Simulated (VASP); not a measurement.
The system is SnBrCl3.

```
CELL_PARAMETERS angstrom
5.17228 0.00000 0.00000
0.00000 5.17228 0.00000
0.00000 0.00000 5.17228
ATOMIC_POSITIONS crystal
Sn 0.00000 0.00000 0.00000
Br 0.50000 0.50000 0.50000
Cl 0.50000 0.00000 0.00000
Cl 0.00000 0.50000 0.00000
Cl 0.00000 0.00000 0.50000
```

The cell was built by a generator and needn't be a form met in nature.

| Property | Result |
| --- | --- |
| Program | VASP 6.6.1 |
| Task | relaxation of cell and atoms |
| Functional | PBE |
| Potentials or basis | VASP PAW PBE potentials, release 64 (Sn_d, Br, Cl) |
| Cutoff | 520 eV |
| k mesh | 3 × 3 × 3 |
| Occupations | gaussian, width 0.15 eV |
| Spin | no spin polarisation |

At the start: pressure 1.5 GPa; volume 27.67 Å³/atom.

**Question.** Where does the relaxation end?

**Answer.** Over 3 steps the energy falls by 6.5 meV/atom and the volume is 29.34 Å³/atom (+6.0 %); space group Pm-3m (No. 221, to 0.05 Å).

Step by step:
| step | energy change (eV) | largest force (eV/Å) | pressure (GPa) | volume (Å³) |
| --- | --- | --- | --- | --- |
| 1 | 0.0000 | 0.0000 | 1.46 | 138.37 |
| 2 | -0.0304 | 0.0000 | 0.54 | 143.47 |
| 3 | -0.0324 | 0.0000 | -0.28 | 146.68 |

Final structure:
```cif
data_structure
_symmetry_space_group_name_H-M 'P 1'
_symmetry_Int_Tables_number 1
_cell_length_a 5.2738
_cell_length_b 5.2738
_cell_length_c 5.2738
_cell_angle_alpha 90.000
_cell_angle_beta 90.000
_cell_angle_gamma 90.000
_cell_volume 146.68
loop_
_atom_site_label
_atom_site_type_symbol
_atom_site_fract_x
_atom_site_fract_y
_atom_site_fract_z
_atom_site_occupancy
Sn1 Sn 0.00000 0.00000 0.00000 1
Br1 Br 0.50000 0.50000 0.50000 1
Cl1 Cl 0.50000 0.00000 0.00000 1
Cl2 Cl 0.00000 0.50000 0.00000 1
Cl3 Cl 0.00000 0.00000 0.50000 1
```

Caveat: the k mesh is coarse (spacing up to 0.40 Å⁻¹), so the values aren't converged; the relaxation stopped at a loose force limit of 0.08 eV/Å, so its end isn't a converged minimum.

Time and hardware: the PBE cell relaxation behind this (5 atoms in its input) took 16 s of wall time on one MPI rank of AMD EPYC 9R45 (Zen 5). The command was `mpirun -np 1 vasp_std > vasp.out`. The host was shared with other jobs, which can slow a run.
